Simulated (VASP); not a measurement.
# AgAu3 (Fm-3m) in VASP: single point with PBEsol+D3(BJ)

Aim: the single point of AgAu3 with PBEsol+D3(BJ).

Everything below comes from runs of VASP 6.6.1. Logs are shortened: lines on timing, memory, paths and dates and some standing lists are left out, and cuts for length are marked.

## (1) The cell of the first run

The structure is cubic, space group Fm-3m (No. 225). Conventional cell: a = 6.540 Å, b = 6.540 Å, c = 6.540 Å, α = 90.00°, β = 90.00°, γ = 90.00°. Within 3.7 Å of Ag (site symmetry m-3m) lie 14 Au at 2.83 to 3.27 Å. Au (site symmetry m-3m) has 8 Au at 2.83 Å and 6 Ag at 3.27 Å within 3.7 Å. Within 3.7 Å of Au (site symmetry -43m) lie 4 Ag at 2.83 Å and 10 Au at 2.83 to 3.27 Å.

## (2) Single point, PBEsol+D3(BJ)

INCAR

```
PREC = Accurate
ENCUT = 500
EDIFF = 1E-6
ISMEAR = 0
SIGMA = 0.1
LREAL = F
LASPH = T
NELM = 120
ALGO = Normal
ISIF = 2
LWAVE = F
LCHARG = F
GGA = PS
IVDW = 12
NBANDS = 30
GGA_COMPAT = F
```

KPOINTS

```
Automatic mesh
0
Gamma
  6 6 6
```

POSCAR

```
AgAu3
1.0
    0.0000000000      3.2700000000      3.2700000000
    3.2700000000      0.0000000000      3.2700000000
    3.2700000000      3.2700000000      0.0000000000
Ag Au
1 3
Direct
    0.0000000000      0.0000000000      0.0000000000
    0.5000000000      0.5000000000      0.5000000000
    0.2500000000      0.2500000000      0.2500000000
    0.7500000000      0.7500000000      0.7500000000
```

Potentials or basis: VASP PAW PBE potentials, release 64 (Ag, Au).

The run is started by

```
$ cat potpaw_PBE.64/Ag/POTCAR potpaw_PBE.64/Au/POTCAR > POTCAR
$ mpirun -np 1 vasp_std > vasp.out
```

OUTCAR:

```text
PREC = Accurate
   ENCUT = 500
   EDIFF = 1E-6
   ISMEAR = 0
   LREAL = F
   LASPH = T
   NELM = 120
   ISIF = 2
   GGA = PS
   IVDW = 12
 IVDW          = 12

 ion  position               nearest neighbor table
   1  0.000  0.000  0.000-   3 2.83   4 2.83   4 2.83   4 2.83   4 2.83   3 2.83   3 2.83   3 2.83
                             2 3.27   2 3.27   2 3.27   2 3.27   2 3.27   2 3.27
   2  0.500  0.500  0.500-   3 2.83   4 2.83   3 2.83   3 2.83   3 2.83   4 2.83   4 2.83   4 2.83
                             1 3.27   1 3.27   1 3.27   1 3.27   1 3.27   1 3.27
   3  0.250  0.250  0.250-   1 2.83   2 2.83   1 2.83   1 2.83   1 2.83   2 2.83   2 2.83   2 2.83
                             4 3.27   4 3.27   4 3.27   4 3.27   4 3.27   4 3.27
   4  0.750  0.750  0.750-   1 2.83   2 2.83   2 2.83   2 2.83   2 2.83   1 2.83   1 2.83   1 2.83
                             3 3.27   3 3.27   3 3.27   3 3.27   3 3.27   3 3.27

  LATTYP: Found a face centered cubic cell.
 ALAT       =     6.5400000000

  Lattice vectors:

 A1 = (   0.0000000000,   3.2700000000,   3.2700000000)
 A2 = (   3.2700000000,   0.0000000000,   3.2700000000)
 A3 = (   3.2700000000,   3.2700000000,   0.0000000000)

Analysis of symmetry for initial positions (statically):
=====================================================================
 Subroutine PRICEL returns:
 Original cell was already a primitive cell.

 Routine SETGRP: Setting up the symmetry group for a
 face centered cubic supercell.

 Subroutine GETGRP returns: Found 48 space group operations
 (whereof 48 operations were pure point group operations)
 out of a pool of 48 trial point group operations.

The static configuration has the point symmetry O_h .

Analysis of symmetry for dynamics (positions and initial velocities):
=====================================================================
 Subroutine PRICEL returns:
 Original cell was already a primitive cell.

 Routine SETGRP: Setting up the symmetry group for a
 face centered cubic supercell.

 Subroutine GETGRP returns: Found 48 space group operations
 (whereof 48 operations were pure point group operations)
 out of a pool of 48 trial point group operations.

The dynamic configuration has the point symmetry O_h .

 Subroutine INISYM returns: Found 48 space group operations
 (whereof 48 operations are pure point group operations),
 and found     1 'primitive' translations

----------------------------------------------------------------------------------------

                                     Primitive cell

  volume of cell :      69.9316

  direct lattice vectors                    reciprocal lattice vectors
     0.000000000  3.270000000  3.270000000    -0.152905199  0.152905199  0.152905199
     3.270000000  0.000000000  3.270000000     0.152905199 -0.152905199  0.152905199
     3.270000000  3.270000000  0.000000000     0.152905199  0.152905199 -0.152905199

  length of vectors
     4.624478349  4.624478349  4.624478349     0.264839573  0.264839573  0.264839573

  position of ions in fractional coordinates (direct lattice)
     0.000000000  0.000000000  0.000000000
     0.500000000  0.500000000  0.500000000
     0.250000000  0.250000000  0.250000000
     0.750000000  0.750000000  0.750000000

  ion indices of the primitive-cell ions
   primitive index   ion index
                 1           1
                 2           2
                 3           3
                 4           4

----------------------------------------------------------------------------------------

 KPOINTS: Automatic mesh

Automatic generation of k-mesh.
 Grid dimensions read from file:
 generate k-points for:    6    6    6

 Generating k-lattice:

  Cartesian coordinates                     Fractional coordinates (reciprocal lattice)
    -0.025484200  0.025484200  0.025484200     0.166666667  0.000000000  0.000000000
     0.025484200 -0.025484200  0.025484200     0.000000000  0.166666667  0.000000000
     0.025484200  0.025484200 -0.025484200     0.000000000  0.000000000  0.166666667

  Length of vectors
     0.044139929  0.044139929  0.044139929

  Shift w.r.t. Gamma in fractional coordinates (k-lattice)
     0.000000000  0.000000000  0.000000000

 Subroutine IBZKPT returns following result:
 ===========================================

 Found     16 irreducible k-points:

 Following reciprocal coordinates:
            Coordinates               Weight
  0.000000  0.000000  0.000000      1.000000
  0.166667  0.000000  0.000000      8.000000
  0.333333  0.000000  0.000000      8.000000
  0.500000  0.000000  0.000000      4.000000
  0.166667  0.166667  0.000000      6.000000
  0.333333  0.166667  0.000000     24.000000
[... 8 lines left out ...]
 -0.333333  0.333333  0.166667     24.000000
 -0.333333  0.500000  0.166667     12.000000
   k-points           NKPTS =     16   k-points in BZ     NKDIM =     16   number of bands    NBANDS=     30
   number of dos      NEDOS =    301   number of ions     NIONS =      4
   total plane-waves  NPLWV =  46656
   dimension x,y,z NGX =    36 NGY =   36 NGZ =   36
   dimension x,y,z NGXF=    72 NGYF=   72 NGZF=   72
   ions per type =               1   3
   NGX,Y,Z   is equivalent  to a cutoff of  12.94, 12.94, 12.94 a.u.
   NGXF,Y,Z  is equivalent  to a cutoff of  25.88, 25.88, 25.88 a.u.
 SYSTEM =  unknown system
   PREC   = accura    normal or accurate (medium, high low for compatibility)
   ISTART =      0    job   : 0-new  1-cont  2-samecut
   ICHARG =      2    charge: 1-file 2-atom 10-const
   ISPIN  =      1    spin polarized calculation?
   LNONCOLLINEAR =      F non collinear calculations
   LSORBIT =      F    spin-orbit coupling
   LASPH  =      T    aspherical Exc in radial PAW
   ENCUT  =  500.0 eV  36.75 Ry    6.06 a.u.   8.43  8.43  8.43*2*pi/ulx,y,z
   NELM   =    120;   NELMIN=  2; NELMDL= -5     # of ELM steps
   EDIFF  = 0.1E-05   stopping-criterion for ELM
   LREAL  =      F    real-space projection
   EDIFFG = 0.1E-04   stopping-criterion for IOM
   NSW    =      0    number of steps for IOM
   IBRION =     -1    ionic relax: 0-MD 1-quasi-New 2-CG
   NFREE  =      0    steps in history (QN), initial steepest desc. (CG)
   ISIF   =      2    stress and relaxation
   ISYM   =      2    0-nonsym 1-usesym 2-fastsym
   POTIM  = 0.5000    time-step for ionic-motion
   TEBEG  =    0.0;   TEEND  =   0.0 temperature during run
   PSTRESS=    0.0 pullay stress
   NELECT =      44.0000    total number of electrons
   NUPDOWN=      -1.0000    fix difference up-down
   EMIN   =  10.00;   EMAX   =-10.00  energy-range for DOS
   EFERMI =   0.00;   METHOD = LEGACY
   ISMEAR =     0;   SIGMA  =   0.10  broadening in eV -4-tet -1-fermi 0-gaus
   EFERMI_NEDOS =   21; number of points for ismear=-14 and -15
   IALGO  =     38    algorithm
   IMIX   =      4    mixing-type and parameters
     AMIX     =   0.40;   BMIX     =  1.00
     AMIX_MAG =   1.60;   BMIX_MAG =  1.00
  volume/ion in A,a.u.               =      17.48       117.98
  Fermi-wavevector in a.u.,A,eV,Ry     =   1.402818  2.650941 26.774879  1.967898
  Thomas-Fermi vector in A             =   2.525542
   LORBIT       =      0    0 simple, 1 ext, 2 COOP (PROOUT), +10 PAW based schemes
   GGA     = PS    functional components
   LHFCALC =     F    Hartree Fock is set to
   AEXX    =    0.0000 exact exchange contribution
   IVDW    =    12    specifies the selected vdW correction
   LEPSILON=     F    determine dielectric tensor
   LRPA    =     F    only Hartree local field effects (RPA)
 non-spin polarized calculation
 Gauss-broadening in eV      SIGMA  =   0.10
  energy-cutoff  :      500.00
  volume of cell :       69.93
 maximum number of plane-waves:      1807
 NGX is ok and might be reduce to    36
   NGX = 17   NGY = 17   NGZ = 17

 number of electron      44.0000002 magnetization

 Free energy of the ion-electron system (eV)
  ---------------------------------------------------
  ext. energy  EPLUGINS =         0.00000000
  ---------------------------------------------------
  free energy    TOTEN  =       -15.08809063 eV

  energy without entropy =      -15.07519343  energy(sigma->0) =      -15.08164203

 E-fermi :   8.7177     XC(G=0): -12.6190

 val. band max:        8.6729635641   @ k =   0.3333   0.0000   0.0000
 cond. band min:       8.7191532235   @ k =  -0.3333   0.3333   0.1667
 fundamental gap:      0.0461896594
 Fermi energy:         8.7177497642

 k-point     1 :       0.0000    0.0000    0.0000
  band No.  band energies     occupation
      1      -0.5800      2.00000
      2       2.1327      2.00000
      3       2.1327      2.00000
      4       3.4205      2.00000
      5       3.4205      2.00000
      6       3.4205      2.00000
[... 22 lines left out ...]
     29      15.1755      0.00000
     30      15.8223      0.00000

 k-point     2 :       0.1667    0.0000    0.0000
  band No.  band energies     occupation
      1      -0.2217      2.00000
      2       2.3125      2.00000
      3       2.3125      2.00000
      4       2.8511      2.00000
      5       3.1967      2.00000
      6       3.1967      2.00000
[... 22 lines left out ...]
     29      14.8655      0.00000
     30      17.1936      0.00000

 k-point     3 :       0.3333    0.0000    0.0000
  band No.  band energies     occupation
      1       0.7494      2.00000
      2       2.6779      2.00000
      3       2.7940      2.00000
      4       2.7940      2.00000
      5       3.1405      2.00000
      6       3.1405      2.00000
[... 22 lines left out ...]
     29      16.5080      0.00000
     30      19.1660      0.00000

 k-point     4 :       0.5000    0.0000    0.0000
  band No.  band energies     occupation
      1       1.8053      2.00000
      2       2.3649      2.00000
      3       3.1733      2.00000
      4       3.2801      2.00000
      5       3.2801      2.00000
      6       3.3268      2.00000
[... 352 lines left out ...]
     29      19.0905      0.00000
     30      19.1751      0.00000

 k-point    15 :      -0.3333    0.3333    0.1667
  band No.  band energies     occupation
      1       1.9086      2.00000
      2       2.1307      2.00000
      3       2.4621      2.00000
      4       2.6571      2.00000
      5       3.2740      2.00000
      6       3.3082      2.00000
[... 22 lines left out ...]
     29      19.3836      0.00000
     30      19.4662      0.00000

 k-point    16 :      -0.3333    0.5000    0.1667
  band No.  band energies     occupation
      1       1.9279      2.00000
      2       2.0217      2.00000
      3       2.3599      2.00000
      4       2.6827      2.00000
      5       3.1438      2.00000
      6       3.1465      2.00000
[... 22 lines left out ...]
     29      21.5348      0.00000
     30      21.6834      0.00000

------------------------ aborting loop because EDIFF is reached ----------------------------------------

 Edisp (eV)   -2.37459

 E8    (eV) :    -1.5982

  FORCE on cell =-STRESS in cart. coord.  units (eV):
  Direction    XX          YY          ZZ          XY          YZ          ZX
  --------------------------------------------------------------------------------------
  -------------------------------------------------------------------------------------
  Total      -4.40055    -4.40055    -4.40055     0.00000     0.00000     0.00000
  in kB    -100.81948  -100.81948  -100.81948     0.00000     0.00000     0.00000
  external pressure =     -100.82 kB  Pullay stress =        0.00 kB

 VOLUME and BASIS-vectors are now :
 -----------------------------------------------------------------------------
  energy-cutoff  :      500.00
  volume of cell :       69.93
      direct lattice vectors                 reciprocal lattice vectors
     0.000000000  3.270000000  3.270000000    -0.152905199  0.152905199  0.152905199
     3.270000000  0.000000000  3.270000000     0.152905199 -0.152905199  0.152905199
     3.270000000  3.270000000  0.000000000     0.152905199  0.152905199 -0.152905199

 POSITION                                       TOTAL-FORCE (eV/Angst)
 -----------------------------------------------------------------------------------
      0.00000      0.00000      0.00000        -0.000000      0.000000      0.000000
      3.27000      3.27000      3.27000        -0.000000      0.000000      0.000000
      1.63500      1.63500      1.63500         0.000000      0.000000      0.000000
      4.90500      4.90500      4.90500        -0.000000     -0.000000     -0.000000
 -----------------------------------------------------------------------------------
    total drift:                                0.000000      0.000000      0.000000

  FREE ENERGIE OF THE ION-ELECTRON SYSTEM (eV)
  ---------------------------------------------------
  free  energy   TOTEN  =       -17.4626769978 eV

  energy  without entropy=      -17.4497797980  energy(sigma->0) =      -17.45622840
```

Run time: 64 s. Hardware: 1 thread of AMD EPYC 7R43 (Zen 3), shared host; peak memory 0.19 GiB.

What came out:

| Quantity | Value |
| --- | --- |
| Free energy | -17.4627 eV |
| Pressure | -10.1 GPa |
| Band gap on the k mesh | zero (bands 22 and 23 overlap by 3.95 eV) |
| Dispersion energy per atom | -0.594 eV |

Levels at points of the mesh, in eV from the Fermi level:
| k point | band 20 | band 21 | band 22 | band 23 | band 24 | band 25 |
| --- | --- | --- | --- | --- | --- | --- |
| (0.00, 0.00, 0.00) | -2.10 | -2.10 | 2.77 | 3.82 | 6.26 | 6.26 |
| (0.50, 0.00, 0.00) | -2.59 | -2.37 | -1.95 | 3.69 | 4.39 | 4.97 |
| (0.50, 0.50, 0.00) | -1.97 | -1.75 | -1.75 | -0.56 | -0.56 | 2.86 |

Caveat: three body term missing; the cell stands under tension; the PAW data sets were made with another functional, which shifts forces and pressure a little; spin-orbit coupling is left out, which moves the levels of the heavy elements.
